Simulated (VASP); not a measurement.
Consider the following.

```yaml
crystal:
  lattice:
    - [5.75677, 0.00000, 0.00000]
    - [0.00000, 4.07065, 0.00000]
    - [0.00000, 0.00000, 27.47379]
  atoms:
    - { symbol: Ge, position: [0.12875, 0.00000, 0.68633] }
    - { symbol: Ge, position: [0.37125, 0.50000, 0.68633] }
    - { symbol: Ge, position: [0.62375, 0.50000, 0.61265] }
    - { symbol: Ge, position: [0.87625, 0.00000, 0.61265] }
    - { symbol: Ge, position: [0.12468, 0.00000, 0.53749] }
    - { symbol: Ge, position: [0.37532, 0.50000, 0.53749] }
    - { symbol: Ge, position: [0.62468, 0.50000, 0.46251] }
    - { symbol: Ge, position: [0.87532, 0.00000, 0.46251] }
    - { symbol: Ge, position: [0.12375, 0.00000, 0.38735] }
    - { symbol: Ge, position: [0.37625, 0.50000, 0.38735] }
    - { symbol: Ge, position: [0.62875, 0.50000, 0.31367] }
    - { symbol: Ge, position: [0.87125, 0.00000, 0.31367] }
```

Method: PBE GGA, VASP's PBE PAW potentials (set 64) (plane waves; VASP). Settings: PREC = Normal, 400 eV cut-off, 5×7×1 Γ-centred mesh, first-order Methfessel-Paxton smearing of 0.10 eV, potentials Ge_d.

### Question
Estimate the energy per atom (σ→0), band gap (on the k-mesh) with the smallest direct gap where there is one.

### Answer

The band gap (on the k-mesh) comes out as none (metal, semimetal or under 0.01 eV). The energy per atom (σ→0) is -4.216 eV/atom.

The cell is a thin slab with vacuum, built from Ge (diamond): (110) face.
